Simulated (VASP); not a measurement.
VASP ran on this input.

**INCAR**
```
! general
SYSTEM         =  CdI2
PREC           =  Accurate
ENCUT          =  300   ! plane-wave cut-off (eV)
LREAL          =  Auto
LASPH          =  .TRUE.   ! aspherical one-centre terms

! electronic loop
EDIFF          =  1E-6   ! SCF stop (eV)
NELM           =  100
ALGO           =  Normal
LMAXMIX        =  4

! smearing
ISMEAR         =  0   ! Gaussian
SIGMA          =  0.01

! functional
GGA            =  PE   ! PBE
GGA_COMPAT     =  .FALSE.

! spin
MAGMOM         =  45*0.0
LSORBIT        =  .TRUE.
LNONCOLLINEAR  =  .TRUE.

! ions
ISIF           =  2   ! forces and stress, cell fixed

! output
LWAVE          =  .FALSE.
LCHARG         =  .FALSE.
LORBIT         =  11   ! lm-projected
```

**KPOINTS**
```
Automatic mesh
0
Gamma
7 7 1
0 0 0
```

### POSCAR
```
CdI2
4.2464560
  1.0000000000   0.0000000000   0.0000000000
 -0.5000000000   0.8660254575   0.0000000000
  0.0000000000   0.0000000000   8.4797916192
Cd I
5 10
Cartesian
  0.5000005000   0.2886748638   6.7851052641
 -0.0000005000   0.5773505937   1.6946863551
  0.0000000000   0.0000000000   3.3924254352
  0.0000000000   0.0000000000   5.0873661840
  0.0000000000   0.0000000000   0.0000000000
  0.5000005000   0.2886748638   8.0785278798
 -0.0000005000   0.5773505937   0.4012637394
  0.5000005000   0.2886748638   1.2936770094
 -0.0000005000   0.5773505937   7.1861146098
 -0.0000005000   0.5773505937   3.7930955892
  0.5000005000   0.2886748638   4.6866960300
  0.5000005000   0.2886748638   2.9906529083
 -0.0000005000   0.5773505937   5.4891387109
  0.0000000000   0.0000000000   6.3835871309
  0.0000000000   0.0000000000   2.0962044883
```

POTCAR, in this order: Cd I (PBE.64 set). Program: vasp_ncl.

### Question
Write an equivalent input for Quantum ESPRESSO's pw.x.

### Answer
One equivalent input (not run):
```
&CONTROL
  calculation = 'scf'
  pseudo_dir = './pseudo'
  outdir = './out'
  tprnfor = .true.
  tstress = .true.
/
&SYSTEM
  ibrav = 0
  nat = 15
  ntyp = 2
  ecutwfc = 102
  occupations = 'smearing'
  smearing = 'gaussian'
  degauss = 0.000735
  input_dft = 'pbe'
  noncolin = .true.
  lspinorb = .true.
/
&ELECTRONS
  conv_thr = 7.3e-08
  electron_maxstep = 100
/
ATOMIC_SPECIES
  Cd 112.414 Cd.upf
  I 126.904 I.upf
CELL_PARAMETERS angstrom
     4.2464560    0.0000000    0.0000000
    -2.1232280    3.6775390    0.0000000
     0.0000000    0.0000000   36.0090620
ATOMIC_POSITIONS crystal
  Cd   0.6666670  0.3333330  0.8001500
  Cd   0.3333330  0.6666670  0.1998500
  Cd   0.0000000  0.0000000  0.4000600
  Cd   0.0000000  0.0000000  0.5999400
  Cd   0.0000000  0.0000000  0.0000000
  I    0.6666670  0.3333330  0.9526800
  I    0.3333330  0.6666670  0.0473200
  I    0.6666670  0.3333330  0.1525600
  I    0.3333330  0.6666670  0.8474400
  I    0.3333330  0.6666670  0.4473100
  I    0.6666670  0.3333330  0.5526900
  I    0.6666670  0.3333330  0.3526800
  I    0.3333330  0.6666670  0.6473200
  I    0.0000000  0.0000000  0.7528000
  I    0.0000000  0.0000000  0.2472000
K_POINTS automatic
  7 7 1 0 0 0
```
What does not carry over: the potentials are each code's own (VASP's PAW set, PseudoDojo norm-conserving files, fully relativistic, in pw.x), so ENCUT and ecutwfc are chosen apart and not converted; conv_thr bounds pw.x's estimated SCF error, while EDIFF bounds the energy change between steps.

The structure comes from a computed database's CdI2 entry; how it stands against other phases isn't given here. The cell was not relaxed at this level. The run is one of a series of settings (GGA_COMPAT = .FALSE., LNONCOLLINEAR = .TRUE., LSORBIT = .TRUE., MAGMOM = 0.0 0.0 0.0 0.0 0.0 0.0 0.0 0.0 0.0 0.0 0.0 0.0 0.0 0.0 0.0 0.0 0.0 0.0 0.0 0.0 0.0 0.0 0.0 0.0 0.0 0.0 0.0 0.0 0.0 0.0 0.0 0.0 0.0 0.0 0.0 0.0 0.0 0.0 0.0 0.0 0.0 0.0 0.0 0.0 0.0, program vasp_ncl against the base run), some of them coarse on purpose.
